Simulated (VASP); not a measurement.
A convergence study with VASP on RuAl (CsCl type): a few settings are varied, all else stays as given below, so the limit is that of these other settings. The cell's lengths are 1 % over those of the tabulated start and one atom is moved, so it is off equilibrium.

```
AlRu
1.0
    3.01990     0.00000     0.00000
    0.00000     3.01990     0.00000
    0.00000     0.00000     3.01990
Al Ru
1 1
Direct
  0.50000   0.50000   0.50000
  0.02007   0.00000   0.00000
```

Method: PBE GGA, VASP's PBE PAW potentials (set 64) (plane waves; VASP). The last row used: 550 eV cut-off, 10×10×10 Γ-centred mesh, first-order Methfessel-Paxton smearing of 0.10 eV, potentials Al Ru_pv.

| setting | E (eV/atom) | pressure (GPa) | largest force (eV/Å) | electronic steps |
|---|---|---|---|---|
| ALGO = Normal, EDIFF = 1E-2 | -7.1221 | -3.32 | 0.427 | 9 |
| ALGO = Normal, EDIFF = 1E-3 | -7.1221 | -3.31 | 0.427 | 9 |
| ALGO = Normal, EDIFF = 1E-4 | -7.1221 | -3.32 | 0.425 | 10 |
| ALGO = Normal, EDIFF = 1E-5 | -7.1221 | -3.27 | 0.425 | 10 |
| ALGO = Normal, EDIFF = 1E-6 | -7.1221 | -2.93 | 0.427 | 12 |
| ALGO = Normal, EDIFF = 1E-7 | -7.1221 | -2.95 | 0.427 | 14 |
| ALGO = Normal, EDIFF = 1E-8 | -7.1221 | -2.95 | 0.427 | 15 |
| ALGO = Normal, EDIFF = 1E-9 | -7.1221 | -2.95 | 0.427 | 17 |
| ALGO = Fast, EDIFF = 1E-2 | -7.1221 | -3.21 | 0.416 | 9 |
| ALGO = Fast, EDIFF = 1E-3 | -7.1221 | -3.05 | 0.415 | 9 |
| ALGO = Fast, EDIFF = 1E-4 | -7.1221 | -3.17 | 0.426 | 10 |
| ALGO = Fast, EDIFF = 1E-5 | -7.1221 | -2.90 | 0.427 | 11 |
| ALGO = Fast, EDIFF = 1E-6 | -7.1221 | -2.89 | 0.427 | 13 |
| ALGO = Fast, EDIFF = 1E-7 | -7.1221 | -2.94 | 0.427 | 15 |
| ALGO = Fast, EDIFF = 1E-8 | -7.1221 | -2.94 | 0.427 | 16 |
| ALGO = Fast, EDIFF = 1E-9 | -7.1221 | -2.95 | 0.427 | 27 |
| ALGO = All, EDIFF = 1E-2 | -7.1212 | -3.77 | 0.439 | 10 |
| ALGO = All, EDIFF = 1E-3 | -7.1220 | -2.95 | 0.426 | 12 |
| ALGO = All, EDIFF = 1E-4 | -7.1221 | -2.99 | 0.428 | 13 |
| ALGO = All, EDIFF = 1E-5 | -7.1221 | -2.97 | 0.427 | 15 |
| ALGO = All, EDIFF = 1E-6 | -7.1221 | -2.96 | 0.427 | 16 |
| ALGO = All, EDIFF = 1E-7 | -7.1221 | -2.94 | 0.427 | 19 |
| ALGO = All, EDIFF = 1E-8 | -7.1221 | -2.94 | 0.427 | 21 |
| ALGO = All, EDIFF = 1E-9 | -7.1221 | -2.94 | 0.427 | 21 |

Left out are rungs that failed or repeat a setting and relaxations that didn't move; long series are thinned to 24 rows.

The compound is RuAl in the CsCl type structure. The cell was not relaxed at this level, it is distorted from the ideal structure. The electron count is odd and the run is not spin-polarised, which forces a metal.
